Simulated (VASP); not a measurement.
Level of theory: LDA (Ceperley-Alder, Perdew-Zunger), VASP's LDA PAW potentials (set 64) (plane waves; VASP).

Input for VASP

INCAR:
```
EDIFFG  =  -0.02   ! ionic stop
LREAL  =  .FALSE.   ! projection in real space or not
ISIF  =  3
NELM  =  100   ! most electronic steps
LCHARG  =  .FALSE.
LMAXMIX  =  4   ! l cut-off of mixed one-centre charges
ISMEAR  =  1   ! Methfessel-Paxton
ALGO  =  Normal   ! blocked Davidson
ENCUT  =  500
LWAVE  =  .FALSE.
PREC  =  Accurate
PSTRESS  =  200
SYSTEM  =  ZrSe2
IBRION  =  2   ! conjugate gradients
SIGMA  =  0.1   ! width (eV)
EDIFF  =  1E-6   ! SCF stop (eV)
LASPH  =  .TRUE.
NSW  =  40   ! most ionic steps
```

File KPOINTS:
```
Automatic mesh
0
Gamma
10 10 6
0 0 0
```

### POSCAR
```
ZrSe2
1.0
  1.6939384400  -2.9339883278   0.0000000000
  1.6939384400   2.9339883278   0.0000000000
  0.0000000000   0.0000000000   5.5188198989
Zr Se
1 2
Cartesian
  0.0000000000   0.0000000000   0.0000000000
  1.6939384400   0.9779980653   1.6669727592
  1.6939384400  -0.9779980653   3.8518471397
```

POTCAR, in this order: Zr_sv Se (LDA.64 set). Program: vasp_std.

Question: Estimate the energy per atom (σ→0), band gap (on the k-mesh).

Answer: 
```json
{
 "energy per atom (σ→0)": "-6.970 eV/atom",
 "band gap (on the k-mesh)": "none (metal, semimetal or under 0.01 eV)"
}
```

**OSZICAR**
```
...
DAV:   7    -0.209220137755E+02    0.87731E-01   -0.83241E-01  2640   0.468E+00    0.314E+00
DAV:   8    -0.209106847008E+02    0.11329E-01   -0.15504E-01  3064   0.219E+00    0.736E-01
DAV:   9    -0.209088004084E+02    0.18843E-02   -0.11997E-02  3144   0.899E-01    0.182E-01
DAV:  10    -0.209088257391E+02   -0.25331E-04   -0.12657E-03  3200   0.267E-01    0.603E-02
DAV:  11    -0.209088169043E+02    0.88348E-05   -0.10548E-04  2704   0.775E-02    0.205E-02
DAV:  12    -0.209088158880E+02    0.10163E-05   -0.27202E-05  3232   0.453E-02    0.771E-03
DAV:  13    -0.209088156656E+02    0.22234E-06   -0.13595E-06  1800   0.120E-02
   1 F= -.14061007E+02 E0= -.14060833E+02  d E =-.140610E+02
```

The compound is ZrSe2 in the 1T layered structure. It was relaxed first under an external pressure of 20 GPa. With PSTRESS set, F and E0 in the last line of OSZICAR include the pressure–volume term; the energy per atom doesn't.
